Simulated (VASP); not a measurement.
Calculation: PBE GGA, VASP's PBE PAW potentials (set 64) (plane waves; VASP).

VASP ran on this input.

**KPOINTS**
```
Automatic mesh
0
Gamma
4 4 4
0 0 0
```

INCAR:
```
SYSTEM = CsI
PREC = Accurate
ENCUT = 300
EDIFF = 1E-6
NELM = 100
ALGO = Normal
LREAL = .FALSE.
LASPH = .TRUE.
ISMEAR = -1
SIGMA = 0.01
GGA = PE
LMAXMIX = 4
LWAVE = .FALSE.
LCHARG = .FALSE.
ISIF = 2
```

### POSCAR
```
CsI
1
    4.5700000000     0.0000000000     0.0000000000
    0.0000000000     4.5700000000     0.0000000000
    0.0000000000     0.0000000000     4.5700000000
Cs I
1 1
Direct
 -0.0019840000  -0.0004750000  -0.0040440000
  0.5019840000   0.5004750000   0.5040440000
```

POTCAR, in this order: Cs_sv I (PBE.64 set). Program: vasp_std.

The resulting files:

File OUTCAR:
```
 ion  position               nearest neighbor table
   1  0.998  1.000  0.996-
   2  0.502  0.500  0.504-
  LATTYP: Found a simple cubic cell.
 ALAT       =     4.5700000000
 Subroutine PRICEL returns:
 Original cell was already a primitive cell.
 Subroutine GETGRP returns: Found  1 space group operations
The static configuration has the point symmetry C_1 .
The dynamic configuration has the point symmetry C_1 .
 Subroutine INISYM returns: Found  1 space group operations
 Subroutine IBZKPT returns following result:
 Found     36 irreducible k-points:

 Following reciprocal coordinates:
            Coordinates               Weight
  0.000000  0.000000  0.000000      1.000000
  0.250000  0.000000  0.000000      2.000000
  0.000000  0.250000  0.000000      2.000000
  0.000000  0.000000  0.250000      2.000000
  0.500000  0.000000  0.000000      1.000000
  0.000000  0.500000  0.000000      1.000000
  0.000000  0.000000  0.500000      1.000000
  0.250000  0.250000  0.000000      2.000000
  0.000000  0.250000  0.250000      2.000000
  0.250000  0.000000  0.250000      2.000000
 -0.250000  0.250000  0.000000      2.000000
 -0.250000  0.000000  0.250000      2.000000
  0.000000 -0.250000  0.250000      2.000000
  0.500000  0.250000  0.000000      2.000000
  0.000000  0.500000  0.250000      2.000000
  0.250000  0.000000  0.500000      2.000000
 -0.250000  0.500000  0.000000      2.000000
  0.500000  0.000000  0.250000      2.000000
  0.000000  0.250000  0.500000      2.000000
  0.500000  0.500000  0.000000      1.000000
  0.000000  0.500000  0.500000      1.000000
  0.500000  0.000000  0.500000      1.000000
  0.250000  0.250000  0.250000      2.000000
 -0.250000  0.250000  0.250000      2.000000
 -0.250000 -0.250000  0.250000      2.000000
  0.250000 -0.250000  0.250000      2.000000
  0.500000  0.250000  0.250000      2.000000
  0.250000  0.500000  0.250000      2.000000
  0.250000  0.250000  0.500000      2.000000
 -0.250000  0.500000  0.250000      2.000000
 -0.250000  0.250000  0.500000      2.000000
  0.500000 -0.250000  0.250000      2.000000
  0.500000  0.500000  0.250000      2.000000
  0.250000  0.500000  0.500000      2.000000
  0.500000  0.250000  0.500000      2.000000
  0.500000  0.500000  0.500000      1.000000
   k-points           NKPTS =     36   k-points in BZ     NKDIM =     36   number of bands    NBANDS=     12
   number of dos      NEDOS =    301   number of ions     NIONS =      2
   total plane-waves  NPLWV =  21952
   dimension x,y,z NGX =    28 NGY =   28 NGZ =   28
   dimension x,y,z NGXF=    56 NGYF=   56 NGZF=   56
   ions per type =               1   1
   PREC   = accura    normal or accurate (medium, high low for compatibility)
   ISTART =      0    job   : 0-new  1-cont  2-samecut
   ICHARG =      2    charge: 1-file 2-atom 10-const
   ISPIN  =      1    spin polarized calculation?
   LNONCOLLINEAR =      F non collinear calculations
   LSORBIT =      F    spin-orbit coupling
   INIWAV =      1    electr: 0-lowe 1-rand  2-diag
   ENCUT  =  300.0 eV  22.05 Ry    4.70 a.u.   6.45  6.45  6.45*2*pi/ulx,y,z
   NELM   =    100;   NELMIN=  2; NELMDL= -5     # of ELM steps
   EDIFF  = 0.1E-05   stopping-criterion for ELM
   LREAL  =      F    real-space projection
   NLSPLINE    = F    spline interpolate recip. space projectors
   LMAXMIX     =    4 max onsite mixed and CHGCAR
   VOSKOWN=      0    Vosko Wilk Nusair interpolation
   EDIFFG = 0.1E-04   stopping-criterion for IOM
   NSW    =      0    number of steps for IOM
   NBLOCK =      1;   KBLOCK =      1    inner block; outer block
...
```

File OSZICAR:
```
       N       E                     dE             d eps       ncg     rms          rms(c)
DAV:   1     0.736718146047E+02    0.73672E+02   -0.45923E+03   864   0.726E+02
DAV:   2    -0.357459984700E+00   -0.74029E+02   -0.69606E+02  1312   0.140E+02
DAV:   3    -0.550372073792E+01   -0.51463E+01   -0.51355E+01  1112   0.432E+01
DAV:   4    -0.556533173806E+01   -0.61611E-01   -0.61598E-01  1004   0.605E+00
DAV:   5    -0.556607782044E+01   -0.74608E-03   -0.74605E-03  1084   0.648E-01    0.159E+00
DAV:   6    -0.544646290052E+01    0.11961E+00   -0.16280E-01   944   0.191E+00    0.122E+00
DAV:   7    -0.542179793201E+01    0.24665E-01   -0.13956E-01  1004   0.182E+00    0.602E-01
DAV:   8    -0.542520739520E+01   -0.34095E-02   -0.96345E-03   980   0.627E-01    0.842E-02
DAV:   9    -0.542557062975E+01   -0.36323E-03   -0.82219E-04  1012   0.191E-01    0.742E-02
DAV:  10    -0.542566511971E+01   -0.94490E-04   -0.13239E-04   988   0.773E-02    0.133E-02
DAV:  11    -0.542566306609E+01    0.20536E-05   -0.36434E-05  1044   0.301E-02    0.558E-03
DAV:  12    -0.542566345941E+01   -0.39332E-06   -0.34346E-06  1012   0.126E-02
   1 F= -.54256635E+01 E0= -.54256635E+01  d E =-.823769E-13
```

### OUTCAR
```
------------------------ aborting loop because EDIFF is reached ----------------------------------------
  FORCE on cell =-STRESS in cart. coord.  units (eV):
  Direction    XX          YY          ZZ          XY          YZ          ZX
  --------------------------------------------------------------------------------------
  Total        0.4501804      0.4505581      0.4490380      0.0003401      0.0006824      0.0028644
  in kB        7.5569843      7.5633257      7.5378080      0.0057088      0.0114557      0.0480827
  external PRESSURE =       7.5527060 kB  Pullay stress =       0.0000000 kB
  volume of cell :       95.44
      direct lattice vectors                 reciprocal lattice vectors
     4.570000000  0.000000000  0.000000000     0.218818381  0.000000000  0.000000000
     0.000000000  4.570000000  0.000000000     0.000000000  0.218818381  0.000000000
     0.000000000  0.000000000  4.570000000     0.000000000  0.000000000  0.218818381
 POSITION                                       TOTAL-FORCE (eV/Angst)
 -----------------------------------------------------------------------------------
      4.56093      4.56783      4.55152         0.014392      0.003451      0.029153
      2.29407      2.28717      2.30348        -0.014392     -0.003451     -0.029153
 -----------------------------------------------------------------------------------
    total drift:                                0.000340      0.000085      0.000511
  FREE ENERGIE OF THE ION-ELECTRON SYSTEM (eV)
  ---------------------------------------------------
  free  energy   TOTEN  =        -5.4256634594 eV

  energy  without entropy=       -5.4256634594  energy(sigma->0) =       -5.42566346
```
(Selected blocks of OUTCAR.)

OUTCAR:
```
 val. band max:        0.8030627141   @ k =   0.5000   0.5000   0.0000

 cond. band min:       4.6705009651   @ k =   0.0000   0.0000   0.0000


 Fermi energy:         1.0675050193

 k-point     1 :       0.0000    0.0000    0.0000
  band No.  band energies     occupation
      1     -19.5908      2.00000
      2      -9.8500      2.00000
      3      -6.2943      2.00000
      4      -6.2943      2.00000
      5      -6.2942      2.00000
      6       0.7133      2.00000
      7       0.7140      2.00000
      8       0.7141      2.00000
      9       4.6705      0.00000
     10       4.9845      0.00000
     11       4.9869      0.00000
     12       8.5581      0.00000

 k-point     2 :       0.2500    0.0000    0.0000
  band No.  band energies     occupation
      1     -19.5786      2.00000
      2      -9.8554      2.00000
      3      -6.3694      2.00000
      4      -6.2631      2.00000
      5      -6.2630      2.00000
      6      -0.1342      2.00000
      7       0.6387      2.00000
      8       0.6390      2.00000
      9       5.3503      0.00000
     10       5.7854      0.00000
     11       6.2400      0.00000
     12       8.4604      0.00000

 k-point     3 :       0.0000    0.2500    0.0000
  band No.  band energies     occupation
      1     -19.5786      2.00000
      2      -9.8554      2.00000
      3      -6.3694      2.00000
      4      -6.2631      2.00000
      5      -6.2630      2.00000
      6      -0.1341      2.00000
      7       0.6387      2.00000
      8       0.6390      2.00000
      9       5.3506      0.00000
     10       5.7855      0.00000
     11       6.2393      0.00000
     12       8.4604      0.00000

 k-point     4 :       0.0000    0.0000    0.2500
  band No.  band energies     occupation
      1     -19.5786      2.00000
      2      -9.8553      2.00000
      3      -6.3694      2.00000
      4      -6.2631      2.00000
      5      -6.2631      2.00000
      6      -0.1343      2.00000
...
```

At this cut-off the stress carries a Pulay error, which pulls relaxed volumes low. Unless said otherwise, spin-orbit coupling is left out, though it shifts the bands of the heavy elements here.

The structure is a typed CsI crystal (Pm-3m). The cell was not relaxed at this level, atoms are displaced from their ideal sites.
